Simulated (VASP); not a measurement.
A convergence study with VASP on MgO (rock salt): one setting is varied, all else stays as given below, so the limit is that of these other settings. The cell's lengths are 1 % over those of the tabulated start and one atom is moved, so it is off equilibrium.

```yaml
crystal:
  lattice:
    - [0.00000, 2.12605, 2.12605]
    - [2.12605, 0.00000, 2.12605]
    - [2.12605, 2.12605, 0.00000]
  atoms:
    - { symbol: Mg, position: [0.00000, 0.00000, 0.00000] }
    - { symbol: O, position: [0.48575, 0.51425, 0.51425] }
```

All values below come from PBE GGA, VASP's PBE PAW potentials (set 64) (plane waves; VASP 6.6.1). The tightest run used: 1000 eV cut-off, 12×12×12 Γ-centred mesh, Gaussian smearing of 0.050 eV, potentials Mg O.

Gaps are read on the run's mesh, which can miss a band edge.

```tsv
setting	E (eV/atom)	pressure (GPa)	gap on the mesh (eV)	plane waves
ENCUT = 250	-6.0939	-84.81	4.334	190
ENCUT = 300	-6.0338	-38.49	4.483	259
ENCUT = 350	-5.9833	-15.28	4.459	302
ENCUT = 400	-5.9618	-5.28	4.463	360
ENCUT = 450	-5.9540	-1.29	4.457	444
ENCUT = 500	-5.9514	-0.28	4.454	531
ENCUT = 550	-5.9518	-0.30	4.455	588
```

These are the cheaper rows. Estimate the results at ENCUT = 1000, and how far the last row shown lies from them.

| quantity | tightest run | last row shown is off by |
|---|---|---|
| E (eV/atom) | -5.9553 | 0.0035 |
| pressure (GPa) | -0.19 | -0.11 |
| gap on the mesh (eV) | 4.458 | -0.003 |

Left out are rungs that failed or repeat a setting and relaxations that didn't move; long series are thinned to 24 rows.

The compound is MgO in the rock salt structure. The cell was not relaxed at this level, it is distorted from the ideal structure.
